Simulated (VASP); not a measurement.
```xyz
2
Lattice="0.0000 3.2445 3.2445 3.2445 0.0000 3.2445 3.2445 3.2445 0.0000" Properties=species:S:1:pos:R:3 pbc="T T T"
Sn     0.0034     0.0312    -0.0124
Sn     1.6188     1.5911     1.6347
```

The numbers are results of PBE GGA, VASP's PBE PAW potentials (set 64) (plane waves; VASP 6.6.1), not measurements. Numerical set-up: 300 eV cut-off, 4×4×4 Γ-centred mesh, Fermi-Dirac smearing of 0.020 eV, potentials Sn_d.

At this cut-off the stress carries a Pulay error, which pulls relaxed volumes low.

Which forces act on the atoms, in eV/Å?

| atom | Fx | Fy | Fz |
|---|---|---|---|
| Sn1 | -0.028 | -0.422 | 0.162 |
| Sn2 | 0.028 | 0.422 | -0.162 |

Give the stress tensor in GPa (positive for a compressed cell).

```
 3.66  -0.70   1.65
-0.70   3.37   0.22
 1.65   0.22   3.62
```
The pressure is its mean diagonal, 3.55 GPa.

The structure is a typed Sn crystal. The cell was not relaxed at this level, atoms are displaced from their ideal sites. The k-mesh is coarse (spacing up to 0.42 per Å, 2π included), so the numbers may not be converged in it.
